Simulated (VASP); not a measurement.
OSZICAR of a VASP run on BaF₂ (fluorite):

**OSZICAR**
```
       N       E                     dE             d eps       ncg     rms          rms(c)
DAV:   1     0.163815435577E+03    0.16382E+03   -0.12871E+04   512   0.138E+03
DAV:   2    -0.122592569993E+02   -0.17607E+03   -0.17283E+03   664   0.289E+02
DAV:   3    -0.191301348979E+02   -0.68709E+01   -0.68641E+01   712   0.682E+01
DAV:   4    -0.192043367458E+02   -0.74202E-01   -0.74193E-01   656   0.612E+00
DAV:   5    -0.192068342450E+02   -0.24975E-02   -0.24975E-02   720   0.739E-01    0.854E+00
DAV:   6    -0.172948096437E+02    0.19120E+01   -0.10716E+01   512   0.251E+01    0.410E+00
DAV:   7    -0.172819297931E+02    0.12880E-01   -0.37920E-01   648   0.564E+00    0.204E+00
DAV:   8    -0.172969280697E+02   -0.14998E-01   -0.60400E-02   624   0.295E+00    0.281E-01
DAV:   9    -0.173072617470E+02   -0.10334E-01   -0.16010E-02   664   0.888E-01    0.151E-01
DAV:  10    -0.173106548629E+02   -0.33931E-02   -0.54175E-03   536   0.497E-01    0.461E-02
DAV:  11    -0.173106293695E+02    0.25493E-04   -0.39992E-04   688   0.156E-01    0.171E-02
DAV:  12    -0.173106741435E+02   -0.44774E-04   -0.81376E-05   512   0.651E-02    0.322E-03
DAV:  13    -0.173106743868E+02   -0.24322E-06   -0.12415E-06   712   0.816E-03    0.213E-03
DAV:  14    -0.173106750753E+02   -0.68852E-06   -0.60731E-07   512   0.620E-03    0.103E-03
DAV:  15    -0.173106750456E+02    0.29684E-07   -0.68126E-08   560   0.195E-03
   1 F= -.17310675E+02 E0= -.17310675E+02  d E =-.918486E-11
```

Which electronic solver shows in the log?

It is blocked Davidson (ALGO = Normal, or the opening steps of other solvers). The INCAR had ALGO = Normal.

Can the final energy be trusted as converged?

The run converged. It stopped with EDIFF = 1E-7, NELM = 100 (PW91 GGA, plane waves, VASP's PBE PAW potentials (set 64)).

The compound is BaF2 in the fluorite structure. This cell is one point of a volume scan, at 1.03 of the reference volume.
